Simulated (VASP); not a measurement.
Output of a VASP run:

**OSZICAR**
```
       N       E                     dE             d eps       ncg     rms          rms(c)
DAV:   1     0.143291137388E+03    0.14329E+03   -0.10654E+04   512   0.120E+03
DAV:   2    -0.168235948338E+00   -0.14346E+03   -0.14148E+03   592   0.329E+02
DAV:   3    -0.109642092066E+02   -0.10796E+02   -0.10777E+02   944   0.706E+01
DAV:   4    -0.111874294515E+02   -0.22322E+00   -0.22318E+00   720   0.970E+00
DAV:   5    -0.111968197873E+02   -0.93903E-02   -0.93903E-02   848   0.127E+00    0.530E+00
DAV:   6    -0.993669681575E+01    0.12601E+01   -0.38773E+00   584   0.878E+00    0.478E+00
DAV:   7    -0.985708373996E+01    0.79613E-01   -0.97283E-01   624   0.382E+00    0.359E+00
DAV:   8    -0.987271810019E+01   -0.15634E-01   -0.27355E-01   584   0.239E+00    0.856E-01
DAV:   9    -0.985966196420E+01    0.13056E-01   -0.88413E-02   592   0.102E+00    0.451E-01
DAV:  10    -0.986325414542E+01   -0.35922E-02   -0.67894E-03   552   0.417E-01    0.104E-01
DAV:  11    -0.986332871600E+01   -0.74571E-04   -0.14197E-03   768   0.136E-01    0.876E-02
DAV:  12    -0.986353118071E+01   -0.20246E-03   -0.56112E-04   528   0.974E-02    0.545E-02
DAV:  13    -0.986352873982E+01    0.24409E-05   -0.13702E-05   808   0.170E-02    0.147E-02
DAV:  14    -0.986352765247E+01    0.10874E-05   -0.50272E-06   592   0.812E-03    0.606E-03
DAV:  15    -0.986352768919E+01   -0.36719E-07   -0.26311E-07   640   0.353E-03
   1 F= -.98635277E+01 E0= -.98635277E+01  d E =-.104430E-16
```

OUTCAR:
```
------------------------ aborting loop because EDIFF is reached ----------------------------------------
  FORCE on cell =-STRESS in cart. coord.  units (eV):
  Direction    XX          YY          ZZ          XY          YZ          ZX
  --------------------------------------------------------------------------------------
  Total        0.0410771      0.0410771      0.0410771      0.0000000     -0.0000000      0.0000000
  in kB        0.6671062      0.6671062      0.6671062      0.0000000     -0.0000000      0.0000000
  external PRESSURE =       0.6671062 kB  Pullay stress =       0.0000000 kB
  volume of cell :       98.65
      direct lattice vectors                 reciprocal lattice vectors
     0.000000000  3.667428600  3.667428600    -0.136335306  0.136335306  0.136335306
     3.667428600  0.000000000  3.667428600     0.136335306 -0.136335306  0.136335306
     3.667428600  3.667428600  0.000000000     0.136335306  0.136335306 -0.136335306
  FREE ENERGIE OF THE ION-ELECTRON SYSTEM (eV)
  ---------------------------------------------------
  free  energy   TOTEN  =        -9.8635276892 eV

  energy  without entropy=       -9.8635276892  energy(sigma->0) =       -9.86352769
```
(Selected blocks of OUTCAR.)

File POSCAR:
```
K2S
1
    0.0000000000     3.6674286000     3.6674286000
    3.6674286000     0.0000000000     3.6674286000
    3.6674286000     3.6674286000     0.0000000000
K S
2 1
Direct
  0.2500000000   0.2500000000   0.2500000000
  0.7500000000   0.7500000000   0.7500000000
  0.0000000000   0.0000000000   0.0000000000
```

Question: Write an INCAR and KPOINTS that could have produced this output.

Answer: This is not unique; one that fits is the input of the run itself, PBEsol GGA, plane waves, VASP's PBE PAW potentials (set 64).

**INCAR**
```
SYSTEM = K2S
PREC = Accurate; ENCUT = 480; LREAL = F
LASPH = T
EDIFF = 1E-7; NELM = 100; ALGO = Normal
ISMEAR = 0; SIGMA = 0.05
GGA = PS
ISIF = 2
LWAVE = F; LCHARG = F
```

KPOINTS:
```
Automatic mesh
0
Gamma
6 6 6
0 0 0
```

POTCAR, in this order: K_sv S (PBE.64 set). Program: vasp_std.

The compound is K2S in the antifluorite structure. It was relaxed first.
